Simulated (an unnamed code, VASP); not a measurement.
# Ge2H3 (H-capped Ge nanowire along [112]): VASP beside the unnamed code, part 2 of 2

Aim: how closely do two programs agree when they are given the same cell, functional and k mesh? The cell is taken from a series of runs on this material, whose earlier steps may have relaxed, scaled, displaced or heated it; both programs get it as it stands.

VASP 6.6.1 and the unnamed code.

So far: The structure; the unnamed code: single point, PBE, pair 1; VASP: single point, PBE, pair 1; Side by side.

## (5) VASP: single point, PBE, pair 2

Level of this step: PBE; plane waves and PAW (Ge_d, H) (VASP).

A single point takes one fixed geometry, so differences don't come from the geometry; what else differs is listed under the comparison.

File INCAR:

```
SYSTEM = Ge2H3
PREC = Accurate
ENCUT = 410
EDIFF = 1E-06
NELM = 120
ISMEAR = -1
SIGMA = 0.05
LREAL = Auto
ALGO = Normal
GGA = PE
NBANDS = 152
LORBIT = 11
LWAVE = .FALSE.
LCHARG = .FALSE.
ISIF = 2
LASPH = .TRUE.
GGA_COMPAT = .FALSE.
EFERMI = MIDGAP
```

File POSCAR:

```
Ge2H3
1.0
   16.4988800000      0.0000000000      0.0000000000
    0.0000000000     19.1433100000      0.0000000000
    0.0000000000      0.0000000000     13.8592100000
Ge H
16 24
Direct
    0.4387700000      0.3932900000      0.9951300000
    0.4370200000      0.4352500000      0.1743700000
    0.4383000000      0.5626000000      0.1680000000
    0.4403400000      0.6046700000      0.3332600000
    0.5552500000      0.3939200000      0.2559300000
    0.5623500000      0.4391400000      0.4169100000
    0.5603900000      0.5546700000      0.4215700000
    0.5627600000      0.6082800000      0.0769400000
    0.4426500000      0.3918100000      0.5017100000
    0.4385300000      0.4340300000      0.6677900000
    0.4389900000      0.5572500000      0.6648900000
    0.4403800000      0.6049900000      0.8437900000
    0.5633100000      0.3943800000      0.7493400000
    0.5567900000      0.4380300000      0.9119400000
    0.5543300000      0.5682200000      0.9070300000
    0.5587600000      0.6048100000      0.5769100000
    0.3606300000      0.4219700000      0.9448100000
    0.4430100000      0.3141400000      0.0022700000
    0.3687000000      0.4093900000      0.2164800000
    0.3641600000      0.5892700000      0.1184700000
    0.3605300000      0.5809900000      0.3837500000
    0.4369900000      0.6871900000      0.3348500000
    0.5583000000      0.3146300000      0.2476100000
    0.6314200000      0.4164000000      0.1965200000
    0.6375100000      0.4101000000      0.4719500000
    0.6339700000      0.5872000000      0.3655200000
    0.6338000000      0.5794100000      0.1401300000
    0.5624000000      0.6856000000      0.0818100000
    0.4408600000      0.3159300000      0.5019400000
    0.3613600000      0.4215900000      0.4483100000
    0.3645700000      0.4112400000      0.7173200000
    0.3604500000      0.5879700000      0.6148400000
    0.4378900000      0.6879800000      0.8311600000
    0.3632000000      0.5772200000      0.8871000000
    0.6391300000      0.4188900000      0.6998900000
    0.5575900000      0.3114300000      0.7538200000
    0.6372000000      0.4089700000      0.9662600000
    0.6375300000      0.5917300000      0.8613100000
    0.5622000000      0.6888500000      0.5797100000
    0.6342200000      0.5813300000      0.6382400000
```

File KPOINTS:

```
Automatic mesh
0
Gamma
1 1 1
0 0 0
```

The projector-augmented-wave data sets are Ge_d and H (PBE family, release 64).

Command:

```console
mpirun -np 4 vasp_gam
```

Numbers of over 12 decimals in the logs are rounded to 6 here.

Log:

```text
[... set-up lines as in an earlier step ...]
 entering main loop
       N       E                     dE             d eps       ncg     rms          rms(c)
DAV:   1     0.177832730361E+04    0.17783E+04   -0.11151E+05   376   0.139E+03
DAV:   2     0.954576217281E+02   -0.16829E+04   -0.16565E+04   440   0.299E+02
DAV:   3    -0.142452497153E+03   -0.23791E+03   -0.23744E+03   448   0.149E+02
DAV:   4    -0.153196538697E+03   -0.10744E+02   -0.10700E+02   352   0.415E+01
[...]
DAV:  26    -0.146651951171E+03   -0.35026E-05   -0.23075E-07   224   0.354E-03    0.170E-04
DAV:  27    -0.146651953027E+03   -0.18565E-05   -0.10527E-07   224   0.296E-03    0.114E-04
DAV:  28    -0.146651953987E+03   -0.96011E-06   -0.53613E-08   224   0.207E-03
   1 F= -.14665195E+03 E0= -.14665195E+03  d E =-.214820E-14
```

Parts of OUTCAR (step 5):

```text
  Total        2.8779632      7.2221995     -0.3049782      0.8927587      0.3325982     -1.1797649
  in kB        1.0533819      2.6434438     -0.1116271      0.3267644      0.1217364     -0.4318134
  external PRESSURE =       1.1950662 kB  Pullay stress =       0.0000000 kB

 POSITION                                       TOTAL-FORCE (eV/Angst)
 -----------------------------------------------------------------------------------
      7.23921      7.52887     13.79172        -0.130124      0.773609      1.078954
      7.21034      8.33213      2.41663         3.155553      1.461248     -3.015427
      7.23146     10.77003      2.32835         1.376782      0.023706      0.004203
      7.26512     11.57539      4.61872         0.013622      0.249137      0.333296
      9.16100      7.54093      3.54699         0.653059      0.067653     -0.680423
      9.27815      8.40659      5.77804        -0.130300     -2.972299      0.573162
      9.24581     10.61822      5.84263        -0.179403      3.252772     -1.150049
      9.28491     11.64449      1.06633        -0.638041     -1.624298      0.519936
      7.30323      7.50054      6.95330        -0.793736      2.182609     -0.425131
      7.23525      8.30877      9.25504         1.510478     -0.204995     -0.827187
      7.24284     10.66761      9.21485        -0.070281      1.646437      0.582874
      7.26578     11.58151     11.69426        -1.996370      1.646078     -3.099108
      9.29398      7.54974     10.38526        -1.132190     -0.917660      0.192587
      9.18641      8.38534     12.63877         0.873361      0.049826      0.567472
[...]
-----------------------------------------------------------------------------------
    total drift:                               -0.008956     -0.001078      0.004945

  FREE ENERGIE OF THE ION-ELECTRON SYSTEM (eV)
  ---------------------------------------------------
  free  energy   TOTEN  =      -146.6519539872 eV

  energy  without entropy=     -146.6519539872  energy(sigma->0) =     -146.65195399

[... 2 parts as in an earlier step ...]

[... 1 further part left out ...]
[key lines of the parts left out:]
E-fermi :  -3.0196
```

## (6) the unnamed code: single point, PBE, pair 2

The same cell, functional, mesh and smearing now go to the unnamed code, which takes its cutoff from its data sets.

The cell is taken from a series of runs on this material, whose earlier steps may have relaxed, scaled, displaced or heated it; both programs get it as it stands.

File input.yaml:

```yaml
crystal:
  lattice:
    - [16.49888, 0.0, 0.0]
    - [0.0, 19.14331, 0.0]
    - [0.0, 0.0, 13.85921]
  atoms:
    - { symbol: Ge, position: [0.43877, 0.39329, 0.99513] }
    - { symbol: Ge, position: [0.43702, 0.43525, 0.17437] }
    - { symbol: Ge, position: [0.4383, 0.5626, 0.168] }
    - { symbol: Ge, position: [0.44034, 0.60467, 0.33326] }
    - { symbol: Ge, position: [0.55525, 0.39392, 0.25593] }
    - { symbol: Ge, position: [0.56235, 0.43914, 0.41691] }
    - { symbol: Ge, position: [0.56039, 0.55467, 0.42157] }
    - { symbol: Ge, position: [0.56276, 0.60828, 0.07694] }
    - { symbol: Ge, position: [0.44265, 0.39181, 0.50171] }
    - { symbol: Ge, position: [0.43853, 0.43403, 0.66779] }
    - { symbol: Ge, position: [0.43899, 0.55725, 0.66489] }
    - { symbol: Ge, position: [0.44038, 0.60499, 0.84379] }
    - { symbol: Ge, position: [0.56331, 0.39438, 0.74934] }
    - { symbol: Ge, position: [0.55679, 0.43803, 0.91194] }
    - { symbol: Ge, position: [0.55433, 0.56822, 0.90703] }
    - { symbol: Ge, position: [0.55876, 0.60481, 0.57691] }
    - { symbol: H, position: [0.36063, 0.42197, 0.94481] }
    - { symbol: H, position: [0.44301, 0.31414, 0.00227] }
    - { symbol: H, position: [0.3687, 0.40939, 0.21648] }
    - { symbol: H, position: [0.36416, 0.58927, 0.11847] }
    - { symbol: H, position: [0.36053, 0.58099, 0.38375] }
    - { symbol: H, position: [0.43699, 0.68719, 0.33485] }
    - { symbol: H, position: [0.5583, 0.31463, 0.24761] }
    - { symbol: H, position: [0.63142, 0.4164, 0.19652] }
    - { symbol: H, position: [0.63751, 0.4101, 0.47195] }
    - { symbol: H, position: [0.63397, 0.5872, 0.36552] }
    - { symbol: H, position: [0.6338, 0.57941, 0.14013] }
    - { symbol: H, position: [0.5624, 0.6856, 0.08181] }
    - { symbol: H, position: [0.44086, 0.31593, 0.50194] }
    - { symbol: H, position: [0.36136, 0.42159, 0.44831] }
    - { symbol: H, position: [0.36457, 0.41124, 0.71732] }
    - { symbol: H, position: [0.36045, 0.58797, 0.61484] }
    - { symbol: H, position: [0.43789, 0.68798, 0.83116] }
    - { symbol: H, position: [0.3632, 0.57722, 0.8871] }
    - { symbol: H, position: [0.63913, 0.41889, 0.69989] }
    - { symbol: H, position: [0.55759, 0.31143, 0.75382] }
    - { symbol: H, position: [0.6372, 0.40897, 0.96626] }
    - { symbol: H, position: [0.63753, 0.59173, 0.86131] }
    - { symbol: H, position: [0.5622, 0.68885, 0.57971] }
    - { symbol: H, position: [0.63422, 0.58133, 0.63824] }
kpoints:
  mp_grid: { grid: [1, 1, 1] }
hamiltonian:
  xc: pbe
scf:
  occupations: { method: fermi_dirac, width: 0.05 }
output:
  forces: true
  eigenvalues: true
  populations: true
```

Command:

```console
dft run input.yaml --threads 4 --pin off --max-ram 8192MiB --backend cpu --events-out ev --progress --plain --runs-dir out
```

Log:

```text
[...]
Crystal: 40 atoms, lattice volume = 4377.337 Å³
Basis set: ecut = 420 eV, 85535 PW (Γ), exchange–correlation on 240×256×192 points (8 copies of the dense FFT grid, shifted against one another)
Bands: 164, of which v1, the nominal top of the filled ones, is band 124 counted from 1 (123 counted from 0)
Symmetry: 1 space group operations
[...]
k-points: 1
[...]
--- Löwdin populations: 40 sites ---
  site symbol       q [e]
     0     Ge     13.8384
     1     Ge     13.8985
     2     Ge     13.9318
     3     Ge     13.8464
     4     Ge     13.8335
     5     Ge     13.9100
     6     Ge     13.9198
     7     Ge     13.8379
[...]
36      H      1.0317
    37      H      1.0147
    38      H      1.0247
    39      H      1.0473
  spilling = 0.005065 (of n_electrons = 248.000000)
[key lines of the parts left out:]
SCF converged after 8 iterations
Free energy (F): -69093.734973 eV
Fermi energy:    -2.721569 eV
```

Elapsed: 12 s, on 4 threads of Intel Xeon 6975P-C (Granite Rapids), shared host; peak memory 2.9 GiB.

## (7) Side by side

The two programs side by side:

```csv
quantity,unnamed code,VASP,difference
gap on the k mesh (eV),3.586,3.590,-0.004
```

Forces on 8 of the 40 atoms, those with the largest forces and the largest differences (eV/Å; atoms numbered as in POSCAR):

```csv
atom,"unnamed code x, y, z","VASP x, y, z"
Ge2,"3.252, 1.504, -3.070","3.156, 1.461, -3.015"
Ge6,"-0.145, -2.970, 0.565","-0.130, -2.972, 0.573"
Ge7,"-0.195, 3.251, -1.144","-0.179, 3.253, -1.150"
Ge9,"-0.783, 2.221, -0.424","-0.794, 2.183, -0.425"
Ge12,"-1.981, 1.644, -3.114","-1.996, 1.646, -3.099"
Ge15,"3.208, -1.321, 1.911","3.214, -1.312, 1.903"
H19,"-3.585, -1.507, 1.859","-3.484, -1.463, 1.806"
H29,"-0.035, -1.744, -0.135","-0.033, -1.697, -0.136"
```

The forces differ by 21 meV/Å r.m.s., which is 2.0 % of the r.m.s. force of 1.044 eV/Å (both taken over all components). A gap on the mesh is an upper bound, since the band edges may lie between its points. Where the cell holds vacuum, a pressure given here is an average over it and none of the material.

## (8) Outcome

```yaml
r_m_s_force_difference_single_point_pbe_pair_1: 2.5 % of the r.m.s. force
r_m_s_force_difference_single_point_pbe_pair_2: 2.0 % of the r.m.s. force
```

In words: The r.m.s. force difference is 2.5 % of the r.m.s. force (single point, PBE, pair 1), within the 3 % picked in this series as the mark of a large difference. Such differences can come from data sets, numerical settings and the points named under the comparisons, not from the functional's error against experiment.

[Lines on the potential files, build, host, timing and source positions are cut from VASP's logs without a mark.]

[Logs are printed without paths, hosts, clocks, repeated set-up lines and the standing remarks that a program may print on its own settings, such as how far it seeks lower states.]

[Hosts, paths, dates, database ids (printed as entryN), source tags and the programs' standing remarks are cut or masked in the printed files.]

[VASP runs that did not converge can be left out without a line of their own.]
